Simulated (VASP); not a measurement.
Level of theory: LDA (Ceperley-Alder, Perdew-Zunger), VASP's LDA PAW potentials (set 64) (plane waves; VASP).

VASP ran on this input.

POSCAR:
```
Ge
1
    0.0000000000     2.8622974190     2.8622974190
    2.8622974190    -0.0000000000     2.8622974190
    2.8622974190     2.8622974190     0.0000000000
Ge
2
Direct
  0.0000000000   0.0000000000   0.0000000000
  0.2500000000   0.2500000000   0.2500000000
```

File KPOINTS:
```
Automatic mesh
0
Gamma
7 7 7
0 0 0
```

**INCAR**
```
LREAL = F
LCHARG = F
EDIFF = 1E-8
LWAVE = F
ALGO = Normal   # blocked Davidson
EDIFFG = -0.001   # ionic stop
SYSTEM = Ge
IBRION = 1   # quasi-Newton
PREC = Accurate
LASPH = T
SIGMA = 0.05   # width (eV)
ISIF = 2   # forces and stress, cell fixed
ENCUT = 400
NELM = 100
LMAXMIX = 4   # l cut-off of mixed one-centre charges
ISMEAR = 0   # Gaussian
NSW = 30   # most ionic steps
```

POTCAR, in this order: Ge_d (LDA.64 set). Program: vasp_std.

Output

### OUTCAR
```
 ion  position               nearest neighbor table
   1  0.000  0.000  0.000-   2 2.48   2 2.48   2 2.48   2 2.48
   2  0.250  0.250  0.250-   1 2.48   1 2.48   1 2.48   1 2.48
  LATTYP: Found a face centered cubic cell.
 ALAT       =     5.7245948380
 Subroutine PRICEL returns:
 Original cell was already a primitive cell.
 Subroutine GETGRP returns: Found 48 space group operations
The static configuration has the point symmetry T_d .
 The point group associated with its full space group is O_h .
The dynamic configuration has the point symmetry T_d .
 Subroutine INISYM returns: Found 48 space group operations
 Subroutine IBZKPT returns following result:
 Found     20 irreducible k-points:

 Following reciprocal coordinates:
            Coordinates               Weight
  0.000000  0.000000  0.000000      1.000000
  0.142857  0.000000  0.000000      8.000000
  0.285714  0.000000  0.000000      8.000000
  0.428571  0.000000  0.000000      8.000000
  0.142857  0.142857  0.000000      6.000000
  0.285714  0.142857  0.000000     24.000000
  0.428571  0.142857  0.000000     24.000000
 -0.428571  0.142857  0.000000     24.000000
 -0.285714  0.142857  0.000000     24.000000
 -0.142857  0.142857  0.000000     12.000000
  0.285714  0.285714  0.000000      6.000000
  0.428571  0.285714  0.000000     24.000000
 -0.428571  0.285714  0.000000     24.000000
 -0.285714  0.285714  0.000000     12.000000
  0.428571  0.428571  0.000000      6.000000
 -0.428571  0.428571  0.000000     12.000000
  0.428571  0.285714  0.142857     24.000000
 -0.428571  0.285714  0.142857     48.000000
 -0.428571  0.428571  0.142857     24.000000
 -0.285714  0.428571  0.142857     24.000000
   k-points           NKPTS =     20   k-points in BZ     NKDIM =     20   number of bands    NBANDS=     18
   number of dos      NEDOS =    301   number of ions     NIONS =      2
   total plane-waves  NPLWV =  21952
   dimension x,y,z NGX =    28 NGY =   28 NGZ =   28
   dimension x,y,z NGXF=    56 NGYF=   56 NGZF=   56
   ions per type =               2
   PREC   = accura    normal or accurate (medium, high low for compatibility)
   ISTART =      0    job   : 0-new  1-cont  2-samecut
   ICHARG =      2    charge: 1-file 2-atom 10-const
   ISPIN  =      1    spin polarized calculation?
   LNONCOLLINEAR =      F non collinear calculations
   LSORBIT =      F    spin-orbit coupling
   INIWAV =      1    electr: 0-lowe 1-rand  2-diag
   ENCUT  =  400.0 eV  29.40 Ry    5.42 a.u.   6.60  6.60  6.60*2*pi/ulx,y,z
   NELM   =    100;   NELMIN=  2; NELMDL= -5     # of ELM steps
   EDIFF  = 0.1E-07   stopping-criterion for ELM
   LREAL  =      F    real-space projection
   NLSPLINE    = F    spline interpolate recip. space projectors
   LMAXMIX     =    4 max onsite mixed and CHGCAR
   VOSKOWN=      0    Vosko Wilk Nusair interpolation
   EDIFFG = -.1E-02   stopping-criterion for IOM
   NSW    =     30    number of steps for IOM
   NBLOCK =      1;   KBLOCK =     30    inner block; outer block
   IBRION =      1    ionic relax: 0-MD 1-quasi-New 2-CG
   NFREE  =      0    steps in history (QN), initial steepest desc. (CG)
   ISIF   =      2    stress and relaxation
   ISYM   =      2    0-nonsym 1-usesym 2-fastsym
   TEIN   =    0.0    initial temperature
   TEBEG  =    0.0;   TEEND  =   0.0 temperature during run
   SMASS  =  -3.00    Nose mass-parameter (am)
   PSTRESS=    0.0 pullay stress
   NELECT =      28.0000    total number of electrons
   EFERMI =   0.00;   METHOD = LEGACY
   ISMEAR =     0;   SIGMA  =   0.05  broadening in eV -4-tet -1-fermi 0-gaus
   IALGO  =     38    algorithm
   LDIAG  =      T    sub-space diagonalisation (order eigenvalues)
   IMIX   =      4    mixing-type and parameters
     AMIX     =   0.40;   BMIX     =  1.00
...
```

File OSZICAR:
```
       N       E                     dE             d eps       ncg     rms          rms(c)
DAV:   1     0.157526267362E+03    0.15753E+03   -0.13732E+04   726   0.363E+03
DAV:   2     0.993688837032E+01   -0.14759E+03   -0.14514E+03   722   0.511E+02
DAV:   3    -0.988848057762E+01   -0.19825E+02   -0.19671E+02   790   0.142E+02
DAV:   4    -0.104942288178E+02   -0.60575E+00   -0.60394E+00   830   0.285E+01
DAV:   5    -0.105044731510E+02   -0.10244E-01   -0.10243E-01   820   0.381E+00    0.314E+00
DAV:   6    -0.103980715414E+02    0.10640E+00   -0.39300E-02   762   0.189E+00    0.181E+00
DAV:   7    -0.103431152787E+02    0.54956E-01   -0.87858E-02   746   0.228E+00    0.138E-01
DAV:   8    -0.103436772452E+02   -0.56197E-03   -0.49030E-03   802   0.941E-01    0.549E-02
DAV:   9    -0.103437160892E+02   -0.38844E-04   -0.12456E-04   806   0.128E-01    0.181E-02
DAV:  10    -0.103437115053E+02    0.45839E-05   -0.14477E-05   930   0.528E-02    0.497E-03
DAV:  11    -0.103437114563E+02    0.49001E-07   -0.10757E-06   750   0.102E-02    0.205E-03
DAV:  12    -0.103437114148E+02    0.41433E-07   -0.19283E-07   826   0.296E-03    0.359E-04
DAV:  13    -0.103437114148E+02    0.26375E-10   -0.73684E-09   428   0.821E-04
   1 F= -.10343711E+02 E0= -.10343412E+02  d E =-.103437E+02
```

OUTCAR:
```
------------------------ aborting loop because EDIFF is reached ----------------------------------------
  FORCE on cell =-STRESS in cart. coord.  units (eV):
  Direction    XX          YY          ZZ          XY          YZ          ZX
  --------------------------------------------------------------------------------------
  Total       -1.0519597     -1.0519597     -1.0519597      0.0000000      0.0000000      0.0000000
  in kB      -35.9364683    -35.9364683    -35.9364683      0.0000000      0.0000000      0.0000000
  external PRESSURE =     -35.9364683 kB  Pullay stress =       0.0000000 kB
  volume of cell :       46.90
      direct lattice vectors                 reciprocal lattice vectors
     0.000000000  2.862297419  2.862297419    -0.174684852  0.174684852  0.174684852
     2.862297419  0.000000000  2.862297419     0.174684852 -0.174684852  0.174684852
     2.862297419  2.862297419  0.000000000     0.174684852  0.174684852 -0.174684852
 POSITION                                       TOTAL-FORCE (eV/Angst)
 -----------------------------------------------------------------------------------
      0.00000      0.00000      0.00000         0.000000      0.000000     -0.000000
      1.43115      1.43115      1.43115        -0.000000     -0.000000      0.000000
 -----------------------------------------------------------------------------------
    total drift:                                0.000000      0.000000      0.000000
  FREE ENERGIE OF THE ION-ELECTRON SYSTEM (eV)
  ---------------------------------------------------
  free  energy   TOTEN  =       -10.3437114148 eV

  energy  without entropy=      -10.3431127721  energy(sigma->0) =      -10.34341209

 reached required accuracy - stopping structural energy minimisation
```
(Selected blocks of OUTCAR.)

The compound is Ge in the diamond structure. This cell is one point of a volume scan, at 1.06 of the reference volume. The start is the result of an earlier pass.
